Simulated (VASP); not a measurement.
Output of a VASP run:

File OUTCAR:
```
 ion  position               nearest neighbor table
   1  0.500  0.500  0.500-   2 2.72   2 2.72   2 2.72   2 2.72   2 2.72   2 2.72   2 2.72   2 2.72
  LATTYP: Found a simple tetragonal cell.
 ALAT       =     3.0445090397
 C/A-ratio  =     1.0953599358
 Subroutine PRICEL returns:
 Original cell was already a primitive cell.
 Subroutine GETGRP returns: Found 16 space group operations
The static configuration has the point symmetry D_4h.
The dynamic configuration has the point symmetry D_4h.
The overall configuration has the point symmetry D_4h.
 Subroutine INISYM returns: Found 16 space group operations
 Subroutine IBZKPT returns following result:
 Found    126 irreducible k-points:

 Following reciprocal coordinates:
            Coordinates               Weight
  0.000000  0.000000  0.000000      1.000000
  0.090909  0.000000  0.000000      4.000000
  0.181818  0.000000  0.000000      4.000000
  0.272727  0.000000  0.000000      4.000000
  0.363636  0.000000  0.000000      4.000000
  0.454545  0.000000  0.000000      4.000000
  0.090909  0.090909  0.000000      4.000000
  0.181818  0.090909  0.000000      8.000000
  0.272727  0.090909  0.000000      8.000000
  0.363636  0.090909  0.000000      8.000000
  0.454545  0.090909  0.000000      8.000000
  0.181818  0.181818  0.000000      4.000000
  0.272727  0.181818  0.000000      8.000000
  0.363636  0.181818  0.000000      8.000000
  0.454545  0.181818  0.000000      8.000000
  0.272727  0.272727  0.000000      4.000000
  0.363636  0.272727  0.000000      8.000000
  0.454545  0.272727  0.000000      8.000000
  0.363636  0.363636  0.000000      4.000000
  0.454545  0.363636  0.000000      8.000000
  0.454545  0.454545  0.000000      4.000000
  0.000000  0.000000  0.100000      2.000000
  0.090909  0.000000  0.100000      8.000000
  0.181818  0.000000  0.100000      8.000000
  0.272727  0.000000  0.100000      8.000000
  0.363636  0.000000  0.100000      8.000000
  0.454545  0.000000  0.100000      8.000000
  0.090909  0.090909  0.100000      8.000000
  0.181818  0.090909  0.100000     16.000000
  0.272727  0.090909  0.100000     16.000000
  0.363636  0.090909  0.100000     16.000000
  0.454545  0.090909  0.100000     16.000000
  0.181818  0.181818  0.100000      8.000000
  0.272727  0.181818  0.100000     16.000000
  0.363636  0.181818  0.100000     16.000000
  0.454545  0.181818  0.100000     16.000000
  0.272727  0.272727  0.100000      8.000000
  0.363636  0.272727  0.100000     16.000000
  0.454545  0.272727  0.100000     16.000000
  0.363636  0.363636  0.100000      8.000000
   k-points           NKPTS =    126   k-points in BZ     NKDIM =    126   number of bands    NBANDS=     34
   number of dos      NEDOS =    301   number of ions     NIONS =      2
   total plane-waves  NPLWV =   9600
   dimension x,y,z NGX =    20 NGY =   20 NGZ =   24
   dimension x,y,z NGXF=    40 NGYF=   40 NGZF=   48
   ions per type =               1   1
   PREC   = accura    normal or accurate (medium, high low for compatibility)
   ISTART =      0    job   : 0-new  1-cont  2-samecut
   ICHARG =      2    charge: 1-file 2-atom 10-const
   ISPIN  =      1    spin polarized calculation?
   LNONCOLLINEAR =      T non collinear calculations
   LSORBIT =      T    spin-orbit coupling
   INIWAV =      1    electr: 0-lowe 1-rand  2-diag
   ENCUT  =  400.0 eV  29.40 Ry    5.42 a.u.   4.96  4.96  5.44*2*pi/ulx,y,z
   NELM   =    100;   NELMIN=  2; NELMDL= -5     # of ELM steps
   EDIFF  = 0.1E-05   stopping-criterion for ELM
   LREAL  =      F    real-space projection
   NLSPLINE    = F    spline interpolate recip. space projectors
   LMAXMIX     =    4 max onsite mixed and CHGCAR
   VOSKOWN=      0    Vosko Wilk Nusair interpolation
   EDIFFG = 0.1E-04   stopping-criterion for IOM
   NSW    =      0    number of steps for IOM
   NBLOCK =      1;   KBLOCK =      1    inner block; outer block
...
```

**OSZICAR**
```
       N       E                     dE             d eps       ncg     rms          rms(c)
DAV:   1     0.291701972906E+03    0.29170E+03   -0.13940E+04  8592   0.143E+03
DAV:   2    -0.521608284355E+01   -0.29692E+03   -0.29130E+03  9700   0.541E+02
DAV:   3    -0.204333455383E+02   -0.15217E+02   -0.14823E+02 15168   0.103E+02
DAV:   4    -0.211025069844E+02   -0.66916E+00   -0.66144E+00 12228   0.175E+01
DAV:   5    -0.211321418421E+02   -0.29635E-01   -0.29463E-01 13624   0.368E+00    0.128E+01
DAV:   6    -0.201303241588E+02    0.10018E+01   -0.21072E+00 12110   0.152E+01    0.445E+00
DAV:   7    -0.200178063155E+02    0.11252E+00   -0.78249E-01 13472   0.827E+00    0.142E+00
DAV:   8    -0.200234281147E+02   -0.56218E-02   -0.86107E-02 12952   0.221E+00    0.116E+00
DAV:   9    -0.200226191459E+02    0.80897E-03   -0.43082E-02 12808   0.183E+00    0.651E-01
DAV:  10    -0.200222610808E+02    0.35807E-03   -0.46348E-03 10978   0.732E-01    0.210E-01
DAV:  11    -0.200219061175E+02    0.35496E-03   -0.21019E-03 14534   0.359E-01    0.531E-02
DAV:  12    -0.200218980212E+02    0.80962E-05   -0.55246E-05 10850   0.726E-02    0.916E-03
DAV:  13    -0.200218975101E+02    0.51117E-06   -0.66375E-06 12180   0.205E-02
   1 F= -.21403721E+02 E0= -.21402000E+02  d E =-.344142E-02  mag=     0.0000    -0.0000     0.0000
       N       E                     dE             ncg
```

OUTCAR:
```
------------------------ aborting loop because EDIFF is reached ----------------------------------------
 Edisp (eV)   -1.38182
  FORCE on cell =-STRESS in cart. coord.  units (eV):
  Direction    XX          YY          ZZ          XY          YZ          ZX
  --------------------------------------------------------------------------------------
  Total       0.00928     0.00928     0.00517     0.00000     0.00000    -0.00000
  in kB       0.48081     0.48081     0.26797     0.00000     0.00000    -0.00000
  external pressure =        0.41 kB  Pullay stress =        0.00 kB
  volume of cell :       30.91
      direct lattice vectors                 reciprocal lattice vectors
     3.044509040  0.000000000  0.000000000     0.328460184  0.000000000  0.000000000
     0.000000000  3.044509040  0.000000000     0.000000000  0.328460184  0.000000000
     0.000000000  0.000000000  3.334833226     0.000000000  0.000000000  0.299865070
 POSITION                                       TOTAL-FORCE (eV/Angst)
 -----------------------------------------------------------------------------------
      1.52225      1.52225      1.66742         0.000000      0.000000      0.000000
      0.00000      0.00000      0.00000         0.000000      0.000000      0.000000
 -----------------------------------------------------------------------------------
    total drift:                               -0.000000      0.000000      0.000000
  FREE ENERGIE OF THE ION-ELECTRON SYSTEM (eV)
  ---------------------------------------------------
  free  energy   TOTEN  =       -21.4037206253 eV

  energy  without entropy=      -21.4002792093  energy(sigma->0) =      -21.40199992

 Ion:    1  E_soc:     -0.2672202

 Ion:    2  E_soc:     -0.1750325
```
(Selected blocks of OUTCAR.)

### POSCAR
```
NbRu
1
    3.0445090397     0.0000000000     0.0000000000
    0.0000000000     3.0445090397     0.0000000000
   -0.0000000000     0.0000000000     3.3348332264
Ru Nb
1 1
Direct
  0.5000000000   0.5000000000   0.5000000000
  0.0000000000   0.0000000000   0.0000000000
```

Q: Reconstruct the remaining input files.

A: One answer among several that fit: the input of the run itself, PBE GGA with D3 dispersion (Becke-Johnson damping) with spin-orbit coupling, plane waves, VASP's PBE PAW potentials (set 64).

**INCAR**
```
ALGO = Normal
EDIFF = 1E-6
ENCUT = 400
GGA = PE
GGA_COMPAT = .FALSE.
ISMEAR = 0
IVDW = 12
LASPH = .TRUE.
LCHARG = .FALSE.
LMAXMIX = 4
LREAL = .FALSE.
LSORBIT = .TRUE.
LWAVE = .FALSE.
MAGMOM = 6*0
NELM = 100
PREC = Accurate
SIGMA = 0.05
SYSTEM = NbRu
```

File KPOINTS:
```
Automatic mesh
0
Gamma
11 11 10
0 0 0
```

### KPOINTS_OPT
```
k-points along high-symmetry lines
5
Line-mode
Reciprocal
  0.000000   0.000000   0.000000 ! GAMMA
  0.000000   0.500000   0.000000 ! X

  0.000000   0.500000   0.000000 ! X
  0.500000   0.500000   0.000000 ! M

  0.500000   0.500000   0.000000 ! M
  0.000000   0.000000   0.000000 ! GAMMA

  0.000000   0.000000   0.000000 ! GAMMA
  0.000000   0.000000   0.500000 ! Z

  0.000000   0.000000   0.500000 ! Z
  0.000000   0.500000   0.500000 ! R

  0.000000   0.500000   0.500000 ! R
  0.500000   0.500000   0.500000 ! A

  0.500000   0.500000   0.500000 ! A
  0.000000   0.000000   0.500000 ! Z

  0.000000   0.500000   0.000000 ! X
  0.000000   0.500000   0.500000 ! R

  0.500000   0.500000   0.000000 ! M
  0.500000   0.500000   0.500000 ! A
```

POTCAR, in this order: Ru_pv Nb_sv (PBE.64 set). Program: vasp_ncl.

The structure comes from a measured NbRu entry (P4/mmm) of the Crystallography Open Database, whose conditions weren't checked. It was relaxed first.
